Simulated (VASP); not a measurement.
All values below come from PBE GGA, VASP's PBE PAW potentials (set 64) (plane waves; VASP).

VASP input:

### INCAR
```
ALGO  =  Normal
EDIFF  =  1E-7
ENCUT  =  480
GGA  =  PE
ISIF  =  2
ISMEAR  =  1
LASPH  =  T
LCHARG  =  F
LMAXMIX  =  4
LREAL  =  F
LWAVE  =  F
NELM  =  100
PREC  =  Accurate
SIGMA  =  0.1
SYSTEM  =  FeAl
```

File KPOINTS:
```
Regular mesh
0
G
12 12 12
```

File POSCAR:
```
FeAl
1
    2.8672582382     0.0000000000     0.0000000000
    0.0000000000     2.8672582382     0.0000000000
    0.0000000000     0.0000000000     2.8672582382
Al Fe
1 1
Direct
  0.5000000000   0.4651234763   0.5000000000
  0.0000000000   0.0000000000   0.0000000000
```

POTCAR, in this order: Al Fe (PBE.64 set). Program: vasp_std.

Problem. Estimate the energy per atom (σ→0), largest force, band gap (on the k-mesh).

Solution. 
| Item | Result |
|---|---|
| energy per atom (σ→0) | -6.289 eV/atom |
| band gap (on the k-mesh) | none (metal, semimetal or under 0.01 eV) |
| largest force | 0.817 eV/Å |

### OSZICAR
```
...
DAV:   8    -0.125938817155E+02    0.30175E-01   -0.22376E-01  3888   0.572E+00    0.145E+00
DAV:   9    -0.125785144851E+02    0.15367E-01   -0.53006E-02  4292   0.351E+00    0.360E-01
DAV:  10    -0.125780529572E+02    0.46153E-03   -0.12199E-03  4912   0.493E-01    0.162E-01
DAV:  11    -0.125780254293E+02    0.27528E-04   -0.49976E-05  3841   0.622E-02    0.229E-02
DAV:  12    -0.125780244400E+02    0.98922E-06   -0.45842E-06  4322   0.230E-02    0.758E-03
DAV:  13    -0.125780242054E+02    0.23467E-06   -0.30923E-07  2513   0.652E-03    0.149E-03
DAV:  14    -0.125780241848E+02    0.20602E-07   -0.57289E-08  1919   0.245E-03
   1 F= -.12578024E+02 E0= -.12577956E+02  d E =-.205229E-03
```

The compound is FeAl in the CsCl type structure. This cell was strained or had an atom moved on purpose. The run is not spin-polarised, so no magnetic state was tried. The electron count is odd and the run is not spin-polarised, which forces a metal.
